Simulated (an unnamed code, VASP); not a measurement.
## SnO2 in two plane-wave programs

Wanted: the spread between two codes on one cell, functional and k mesh. Of the first pair: The cell is taken from a series of runs on this material, whose earlier steps may have relaxed, scaled, displaced or heated it; both programs get it as it stands.

Calculated with the unnamed code; plane waves, with VASP 6.6.1 beside it; PBE.

## (1) The structure

The cell holds 3 atoms: 1 Sn and 2 O. Its edges and angles: a = 3.320 Å, b = 3.320 Å, c = 20.000 Å, α = 90.0°, β = 90.0°, γ = 120.0°. Vacuum lies along c.

As a file:

```cif
data_structure
_symmetry_space_group_name_H-M 'P 1'
_symmetry_Int_Tables_number 1
_cell_length_a 3.3200
_cell_length_b 3.3200
_cell_length_c 20.0000
_cell_angle_alpha 90.000
_cell_angle_beta 90.000
_cell_angle_gamma 120.000
_cell_volume 190.91
loop_
_atom_site_label
_atom_site_type_symbol
_atom_site_fract_x
_atom_site_fract_y
_atom_site_fract_z
_atom_site_occupancy
Sn1 Sn 0.33333 0.66667 0.50000 1
O2 O 0.66667 0.33333 0.56125 1
O3 O 0.66667 0.33333 0.43875 1
```

## (2) VASP: single point, PBE, pair 1

A single point takes one fixed geometry, so differences don't come from the geometry; what else differs is listed under the comparison.

Lines of VASP's logs that name or quote its potential files are left out.

Input file INCAR:

```
SYSTEM = SnO2
PREC = Accurate
ENCUT = 520
EDIFF = 1E-06
NELM = 120
ISMEAR = 0
SIGMA = 0.1
LREAL = .FALSE.
ALGO = Normal
GGA = PE
NBANDS = 19
LORBIT = 11
LWAVE = .FALSE.
LCHARG = .FALSE.
ISIF = 2
LDIPOL = .TRUE.
IDIPOL = 3
DIPOL = 0.5 0.5 0.5
LVHAR = .TRUE.
LASPH = .TRUE.
GGA_COMPAT = .FALSE.
NELMDL = -8
KPAR = 2
```

Input file POSCAR:

```
SnO2
1.0
    3.3200000000      0.0000000000      0.0000000000
   -1.6600000000      2.8752000000      0.0000000000
    0.0000000000      0.0000000000     20.0000000000
Sn O
1 2
Direct
    0.3333330000      0.6666670000      0.5000000000
    0.6666663333      0.3333336667      0.5612500000
    0.6666663333      0.3333336667      0.4387500000
```

Input file KPOINTS:

```
Automatic mesh
0
Gamma
6 6 1
0 0 0
```

Potentials, in the order of the species: Sn_d and O (PBE family, release 64).

Launch:

```bash
$ mpirun -np 2 vasp_std
```

Numbers of over 12 decimals in the logs are rounded to 6 here.

What it wrote:

```text
[banner, memory and clock lines left out]
running    2 mpi-ranks, on    1 nodes
 distrk:  each k-point on    1 cores,    2 groups
 distr:  one band on    1 cores,    1 groups

 POSCAR found type information on POSCAR SnO
 POSCAR found :  2 types and       3 ions
 LDA part: xc-table for (Slater+PW92), standard interpolation
 POSCAR, INCAR and KPOINTS ok, starting setup
 FFT: planning ... GRIDC
 FFT: planning ... GRID_SOFT
 FFT: planning ... GRID
 WAVECAR not read
 entering main loop
       N       E                     dE             d eps       ncg     rms          rms(c)
DAV:   1     0.242102201822E+03    0.24210E+03   -0.12047E+04   266   0.120E+03
DAV:   2     0.152089754218E+02   -0.22689E+03   -0.21947E+03   344   0.296E+02
DAV:   3    -0.183933934454E+02   -0.33602E+02   -0.33345E+02   332   0.133E+02
DAV:   4    -0.194094566320E+02   -0.10161E+01   -0.10153E+01   341   0.286E+01
DAV:   5    -0.194287368772E+02   -0.19280E-01   -0.19278E-01   322   0.400E+00
DAV:   6    -0.194296406285E+02   -0.90375E-03   -0.90373E-03   378   0.852E-01
DAV:   7    -0.194296719352E+02   -0.31307E-04   -0.31307E-04   349   0.118E-01
DAV:   8    -0.194296721497E+02   -0.21454E-06   -0.21448E-06   349   0.110E-02    0.100E+01
DAV:   9    -0.164641287964E+02    0.29655E+01   -0.17000E+01   404   0.686E+01    0.458E+00
DAV:  10    -0.163657997320E+02    0.98329E-01   -0.13098E+00   283   0.853E+00    0.215E+00
DAV:  11    -0.163292553827E+02    0.36544E-01   -0.17934E-01   322   0.308E+00    0.675E-01
DAV:  12    -0.163240831688E+02    0.51722E-02   -0.17920E-02   381   0.139E+00    0.170E-01
DAV:  13    -0.163253897389E+02   -0.13066E-02   -0.25038E-03   278   0.484E-01    0.539E-02
DAV:  14    -0.163258009503E+02   -0.41121E-03   -0.64289E-04   388   0.226E-01    0.408E-02
DAV:  15    -0.163259062051E+02   -0.10525E-03   -0.14355E-04   345   0.800E-02    0.146E-02
DAV:  16    -0.163261742201E+02   -0.26801E-03   -0.11933E-04   302   0.468E-02    0.114E-02
DAV:  17    -0.163262763178E+02   -0.10210E-03   -0.27176E-05   324   0.353E-02    0.900E-03
DAV:  18    -0.163263130234E+02   -0.36706E-04   -0.80580E-06   297   0.273E-02    0.222E-03
DAV:  19    -0.163263208174E+02   -0.77940E-05   -0.87177E-07   279   0.694E-03    0.958E-04
DAV:  20    -0.163263270358E+02   -0.62183E-05   -0.42085E-07   270   0.351E-03    0.797E-04
DAV:  21    -0.163263273335E+02   -0.29770E-06   -0.71005E-08   243   0.222E-03
   1 F= -.16326327E+02 E0= -.16322501E+02  d E =-.765320E-02
```

From OUTCAR (step 2):

```text
ion  position               nearest neighbor table
   1  0.333  0.667  0.500-   2 2.27   3 2.27   2 2.27   3 2.27   2 2.27   3 2.27
   2  0.667  0.333  0.561-   1 2.27   1 2.27   1 2.27
   3  0.667  0.333  0.439-   1 2.27   1 2.27   1 2.27

  LATTYP: Found a hexagonal cell.
 ALAT       =     3.3200000000
 C/A-ratio  =     6.0240963855

 Subroutine GETGRP returns: Found 12 space group operations
 (whereof 12 operations were pure point group operations)

The static configuration has the point symmetry D_3h.

 Found      7 irreducible k-points:

   k-points           NKPTS =      7   k-points in BZ     NKDIM =      7   number of bands    NBANDS=     19

   dimension x,y,z NGX =    28 NGY =   28 NGZ =  150
   dimension x,y,z NGXF=    56 NGYF=   56 NGZF=  300

   ENCUT  =  520.0 eV  38.22 Ry    6.18 a.u.   6.17  6.17 37.19*2*pi/ulx,y,z

   NELECT =      26.0000    total number of electrons

 k-points in reciprocal lattice and weights: Automatic mesh
   0.00000000  0.00000000  0.00000000       0.028
   0.16666667  0.00000000  0.00000000       0.167
   0.33333333  0.00000000  0.00000000       0.167
   0.50000000  0.00000000  0.00000000       0.083
   0.16666667  0.16666667  0.00000000       0.167
   0.33333333  0.16666667  0.00000000       0.333
   0.33333333  0.33333333  0.00000000       0.056

 dipolmoment           0.000000      0.000000      0.000000 electrons x Angstroem

 average (electrostatic) potential at core
       1-111.8127       2 -79.4803       3 -79.4803

 E-fermi :  -5.1391

 k-point     1 :       0.0000    0.0000    0.0000
  band No.  band energies     occupation
    ...
     10      -6.9455      2.00000
     11      -6.2600      2.00000
     12      -6.2600      2.00000
     13      -5.6528      2.00000
     14      -5.3293      1.99283
     15      -0.7716      0.00000
     16       2.4154      0.00000
     17       2.7352      0.00000
     18       3.2214      0.00000
     19       4.2486      0.00000

 k-point     2 :       0.1667    0.0000    0.0000
  band No.  band energies     occupation
    ...
      9      -7.7759      2.00000
     10      -7.2266      2.00000
     11      -6.9758      2.00000
     12      -6.3004      2.00000
     13      -5.5545      2.00000
     14      -4.3047      0.00000
     15       0.2299      0.00000
     16       1.6180      0.00000
     17       2.8703      0.00000
     18       3.2106      0.00000
    ...

 k-point     3 :       0.3333    0.0000    0.0000
  band No.  band energies     occupation
    ...
      9      -8.3946      2.00000
     10      -8.0412      2.00000
     11      -7.7472      2.00000
     12      -6.3790      2.00000
     13      -5.3570      1.99794
     14      -3.2233      0.00000
     15      -0.4813      0.00000
     16       1.8862      0.00000
     17       3.8887      0.00000
     18       4.1707      0.00000
    ...

  Total       -5.6473692     -5.6473521     -0.5556083     -0.0000000      0.0000000     -0.0000000
  in kB      -47.3937007    -47.3935576     -4.6627612     -0.0000000      0.0000000     -0.0000000
  external PRESSURE =     -33.1500065 kB  Pullay stress =       0.0000000 kB

  energy-cutoff  :      520.00
  volume of cell :      190.91
      direct lattice vectors                 reciprocal lattice vectors
     3.320000000  0.000000000  0.000000000     0.301204819  0.173900946  0.000000000
    -1.660000000  2.875200000  0.000000000     0.000000000  0.347801892  0.000000000
     0.000000000  0.000000000 20.000000000     0.000000000  0.000000000  0.050000000

 POSITION                                       TOTAL-FORCE (eV/Angst)
 -----------------------------------------------------------------------------------
     -0.00000      1.91680     10.00000         0.000000     -0.000000      0.000000
      1.66000      0.95840     11.22500        -0.000000      0.000000     -0.202874
      1.66000      0.95840      8.77500        -0.000000      0.000000      0.202874
 -----------------------------------------------------------------------------------
    total drift:                                0.004489     -0.002452      0.000000

  FREE ENERGIE OF THE ION-ELECTRON SYSTEM (eV)
  ---------------------------------------------------
  free  energy   TOTEN  =       -16.3263273335 eV

  energy  without entropy=      -16.3186741338  energy(sigma->0) =      -16.32250073

 vacuum level on the upper side and lower side of the slab         2.821         2.821

 total charge
# of ion       s       p       d       tot
------------------------------------------
    1        0.982   0.849  10.139  11.970
    2        1.594   3.274   0.000   4.868
    3        1.594   3.274   0.000   4.868
--------------------------------------------------
tot          4.170   7.397  10.139  21.706

[... 3 further parts left out ...]
```

The run ends at a pressure of -3.32 GPa, with forces up to 0.20 eV/Å.

## (3) the unnamed code: single point, PBE, pair 1

The unnamed code runs on its PAW soft_1 files.

The same cell, functional, mesh and smearing now go to the unnamed code, which takes its cutoff from its data sets.

Input file input.yaml:

```yaml
crystal:
  lattice:
    - [3.32, 0.0, 0.0]
    - [-1.66, 2.8752, 0.0]
    - [0.0, 0.0, 20.0]
  atoms:
    - { symbol: Sn, position: [0.333333, 0.666667, 0.5] }
    - { symbol: O, position: [0.666667, 0.333333, 0.56125] }
    - { symbol: O, position: [0.666667, 0.333333, 0.43875] }
  periodic: [true, true, false]
kpoints:
  mp_grid: { grid: [6, 6, 1] }
hamiltonian:
  xc: pbe
  pseudopotentials: { kind: paw, paw: { folder: soft_1 } }
scf:
  occupations: { method: gaussian, width: 0.1 }
output:
  forces: true
  stress: true
  eigenvalues: true
```

Launch:

```bash
$ dft run input.yaml --threads 4 --pin off --max-ram 16384MiB --backend cpu --events-out ev --progress --plain --runs-dir out
```

What it wrote:

```text
Warning: crystal.periodic: the lattice vector that does not repeat stood 0.000° off the slab's normal, 20.000 Å along it as the deck builds it. The run solves the slab on a vector along the normal, 28.700 Å long, with every atom where it was (on the deck's vector they left 17.55 Å outside them, and the widest stretch free of ions among them is 1.23 Å). A fractional position that the run reports is one of the run's ce [...]
Warning: the atoms were moved onto the symmetric positions of the space group found under crystal.symmetry.tolerance 1.0e-5 (fractional; no operation is sought that the atoms, as they stand in a round, miss by more than twice it, and no atom is moved by as much as it), and the run uses the moved positions. Before a round's move an operation carried an atom to 4.43e-6 Å from where it should land, the largest such dist [...]
crystal.periodic: the lattice vector that does not repeat stood 0.000° off the slab's normal, 20.000 Å along it as the deck builds it. The run solves the slab on a vector along the normal, 28.700 Å long, with every atom where it was (on the deck's vector they left 17.55 Å outside them, and the widest stretch free of ions among them is 1.23 Å). A fractional position that the run reports is one of the run's cell, which [...]
Engine: dft, aarch64-unknown-linux-gnu
Pseudopotentials: kind: paw
Pseudopotential: Sn, paw, valence charge 14, recommended cutoff 420 eV (normal), soft_1/Sn.paw
Pseudopotential: O, paw, valence charge 6, recommended cutoff 420 eV (normal), soft_1/O.paw
Functional definition: PBE
  parameter kappa = 0.804
  parameter beta = 0.066725
  exchange = pbe_x(kappa = kappa, mu = beta*pi^2/3)
  correlation = pbe_c(beta = beta)
Crystal: 3 atoms, lattice volume = 273.961 Å³
Basis set: ecut = 420 eV, 5447 PW (Γ), exchange–correlation on 48×48×384 points (8 copies of the dense FFT grid, shifted against one another)
Bands: 17, of which v1, the nominal top of the filled ones, is band 13 counted from 1 (12 counted from 0)
Symmetry: 12 space group operations
Space group: P-6m2 (ITA 187), of the structure as read, at distance tolerance 6.5e-5 Å
k-points: 7 of 36 (time reversal used)
Non-local potential: Sn, projectors of the file, l = 0: 2, l = 1: 2, l = 2: 2, l = 3: 1
Non-local potential: O, projectors of the file, l = 0: 2, l = 1: 2, l = 2: 1
PAW form: soft (Blöchl's): semilocal exchange-correlation on the pseudo side does not see the compensation charge
PAW one-centre angular grid: Sn, 590 points (default); XC on 64 Gauss nodes
PAW one-centre angular grid: O, 110 points (default); XC on 64 Gauss nodes
Initial density: superposition of atomic densities (neutral atoms: chi_scale 0, normalization atom)
Initial wavefunctions: pseudopotential atomic-orbital guess
Functional: x = pbe(κ = 0.804, μ = 0.219515), c = pbe(β = 0.066725)
SCF iter   1: F=—  HF=-7159.804942 eV  |F-HF|=—  |Δ(HF+E_count)|=         —  Δρ=5.85e-2  dr2=1.22e1  ethr=3.10e-3  ⟨swp⟩=9.0  Hψ=854  notcnv=0
preconditioner: auto → none  [insulator: Δε(μ)=1.614 eV  Ē_g=17.572 eV  σ=0.100 eV  W_gap=1.00  n_scr=16 (ndim 8)  ℏωp=11.4 eV  f_vac=0.800  D(μ)=0.00/eV (n_scr^D=0)  ε∞_Penn≈1.4]
SCF iter   2: F=—  HF=-7158.660230 eV  |F-HF|=—  |Δ(HF+E_count)|=    1.14e0  Δρ=5.83e-2  dr2=7.92e0  ethr=3.10e-3  ⟨swp⟩=5.6  Hψ=473  notcnv=0
preconditioner: auto → LDOS  [insulator: Δε(μ)=0.145 eV  Ē_g=17.812 eV  σ=0.100 eV  W_gap=0.66  n_scr=16 (ndim 8)  ℏωp=11.4 eV  f_vac=0.808  D(μ)=2.75/eV (n_scr^D=12)  ε∞_Penn≈1.4  β→1.0]
SCF iter   3: F=—  HF=-7156.737903 eV  |F-HF|=—  |Δ(HF+E_count)|=    1.92e0  Δρ=5.61e-3  dr2=9.33e-2  ethr=3.10e-3  ⟨swp⟩=5.4  Hψ=439  notcnv=0
SCF iter   4: F=—  HF=-7156.722866 eV  |F-HF|=—  |Δ(HF+E_count)|=   1.50e-2  Δρ=7.81e-4  dr2=1.50e-3  ethr=3.59e-4  ⟨swp⟩=3.7  Hψ=306  notcnv=0
SCF iter   5: F=—  HF=-7156.723024 eV  |F-HF|=—  |Δ(HF+E_count)|=   1.58e-4  Δρ=2.07e-4  dr2=5.67e-5  ethr=5.77e-6  ⟨swp⟩=3.6  Hψ=289  notcnv=0
SCF iter   6: F=—  HF=-7156.723121 eV  |F-HF|=—  |Δ(HF+E_count)|=   9.62e-5  Δρ=4.55e-5  dr2=4.84e-6  ethr=2.18e-7  ⟨swp⟩=3.3  Hψ=259  notcnv=0
SCF iter   7: F=—  HF=-7156.723121 eV  |F-HF|=—  |Δ(HF+E_count)|=   7.33e-9  Δρ=1.60e-5  dr2=4.40e-7  ethr=1.86e-8  ⟨swp⟩=3.0  Hψ=276  notcnv=0
SCF iter   8: F=-7156.723121 eV  HF=-7156.723121 eV  |F-HF|=1.06e-7  |Δ(HF+E_count)|=   1.51e-7  Δρ=3.42e-6  dr2=2.50e-8  ethr=3.85e-10  ⟨swp⟩=13.6  Hψ=855  notcnv=0
SCF 1 converged in 8 iterations: F = -7156.723121 eV  dr2 = 2.50e-8
  greatest PAW one-centre occupation: 0.994 electrons in one spin orbital (limit 2), on the Sn atom at site 0 (counted from 0), in its partial waves of l = 2
SCF converged after 8 iterations
Free energy (F): -7156.723121 eV
Harris-Foulkes:  -7156.723121 eV  (|F-HF|=1.06e-7)
Internal energy: -7156.715449 eV  (E = F + TS)
E sigma→0 (E₀):  -7156.719285 eV
Entropy (-TS):   -0.007671 eV (-2.557 meV/atom)
Fermi energy:    -7.957157 eV
--- Per-component energies (eV) ---
  E_band       = -517.244378
  E_kinetic    = 496.384863
  E_local      = -40535.520377  (includes V_loc(G=0)·N_el)
  E_nonlocal   = 248.464214
  E_hartree    = 19971.225826
  E_xc         = -265.333678
  E_vxc        = -258.172435  (∫ρ·V_xc dr)
  E_paw        = -4695.152990  (= ΣΔE_a)
  E_vpaw       = -410.868781  (= ΣTr[D̂ρ^β])
  E_aug_tail   = 0.001764  (compensation charges beyond the density's cutoff)
  E_ewald      = 17623.214929
  E_smearing   = -0.007671  (= −TS)
  E_closure    = 0.000000  (closes the sum)
  Σ components = -7156.723121   (vs F -7156.723121, Δ=0.00e0)
--- Forces (eV/Å), atoms counted from 1 ---
  atom   1  Sn    -0.00000000    -0.00000000     0.00000000
  atom   2  O      0.00000000     0.00000000    -0.24897470
  atom   3  O      0.00000000     0.00000000     0.24897470
  max |Σ_I F_I| component: 2.78e-17 eV/Å
--- 2D stress c σ (N/m, compression-positive) ---
       -9.672066       0.000000       0.000000
        0.000000      -9.672066       0.000000
        0.000000       0.000000       0.000000
  P = ½ c Tr σ = -9.6721 N/m
--- Band table (eV; the first three rows and the last of 7) ---
  k-point 0: bands = [... 9 lower, -9.7555, -9.0702, -9.0702, -8.4711, -8.1277, -3.5771, -0.3872, -0.1364]
  k-point 1: bands = [... 9 lower, -10.0361, -9.7854, -9.1107, -8.3726, -7.1054, -2.5769, -1.1817, 0.0645]
  k-point 2: bands = [... 9 lower, -10.8503, -10.5559, -9.1897, -8.1751, -6.0237, -3.2809, -0.9194, 1.0905]
  k-point 6: bands = [... 9 lower, -11.0218, -10.9440, -9.9076, -8.0311, -4.8105, -3.4806, 0.0752, 0.4081]
```

Run time: 1.1 s. Hardware: 4 threads of Arm Neoverse V1, shared host; peak memory 0.45 GiB.

## (4) Differences

Known differences besides the potentials themselves: the unnamed code cuts the interaction across the vacuum, VASP repeats the sheet with a dipole correction (LDIPOL); the cutoff is 420 eV in the unnamed code and 520 eV in VASP. Total energies have different zeros and are not compared.

Forces (eV/Å; atoms numbered as in POSCAR):

```
atom       unnamed x, y, z          VASP x, y, z
 Sn1   0.000, 0.000, 0.000   0.000, 0.000, 0.000
  O2  0.000, 0.000, -0.249  0.000, 0.000, -0.203
  O3   0.000, 0.000, 0.249   0.000, 0.000, 0.203
```

The forces differ by 22 meV/Å r.m.s., which is 22.7 % of the r.m.s. force of 0.096 eV/Å (both taken over all components). Where the cell holds vacuum, a pressure given here is an average over it and none of the material.

## (5) the unnamed code: relaxation, PBE

The two programs are compared at the cell with which this relaxation starts, whose forces are those of its first step.

The structure compared here is the start of the unnamed-code relaxation; VASP solves that cell, so the two are compared at the walk's first step.

input.yaml, the sections that differ from step 3:

```yaml
crystal:
  lattice:
    - [3.0083832406, 0.0, 0.0]
    - [-1.5041916203, 2.6053363107, 0.0]
    - [0.0, 0.0, 28.7]
  atoms:
    - { symbol: Sn, position: [0.3333333333, 0.6666666667, 0.3484320557] }
    - { symbol: O, position: [0.6666666667, 0.3333333333, 0.3915336773] }
    - { symbol: O, position: [0.6666666667, 0.3333333333, 0.3053304341] }
  periodic: [true, true, false]
kpoints:
  mp_grid: { grid: [12, 12, 1] }
scf:
  occupations: { method: gaussian, width: 0.02 }
relax:
  adjacent_minimum: "off"
  f_tol: 0.001
  max_steps: 60
# hamiltonian, output: as in step 3
```

What it wrote:

```text
[...]
--- Relaxed structure (4 steps of the walk, 4 accepted, 0 SCFs on fresh bases) ---
  F+E_penalty+E_count = -7157.05007414 eV   max|allowed force component| = 4.232e-5 eV/Å
  cell:  # Å, volume = 224.9463 Å³
    - [3.008383, 0.0, 0.0]
    - [-1.504192, 2.605336, 0.0]
    - [0.0, 0.0, 28.7]
  atoms:
    - { symbol: Sn, position: [0.333333, 0.666667, 0.3484320557] }
    - { symbol: O, position: [0.666667, 0.333333, 0.391681] }
    - { symbol: O, position: [0.666667, 0.333333, 0.305183] }
[key lines of the parts left out:]
SCF converged after 5 iterations
Free energy (F): -7157.050074 eV
Fermi energy:    -8.150047 eV
P = ½ c Tr σ = 7.0377 N/m
```

The job ended after 9.4 s (4 threads of Arm Neoverse V1, shared host; peak memory 0.49 GiB).

(Part 1 of 2 ends here.)

[Lines on the potential files, build, host, timing and source positions are cut from VASP's logs without a mark.]

[Logs are printed without paths, hosts, clocks, repeated set-up lines and the standing remarks that a program may print on its own settings, such as how far it seeks lower states.]

[Hosts, paths, dates, database ids (printed as entryN), source tags and the programs' standing remarks are cut or masked in the printed files.]

[VASP runs that did not converge can be left out without a line of their own.]
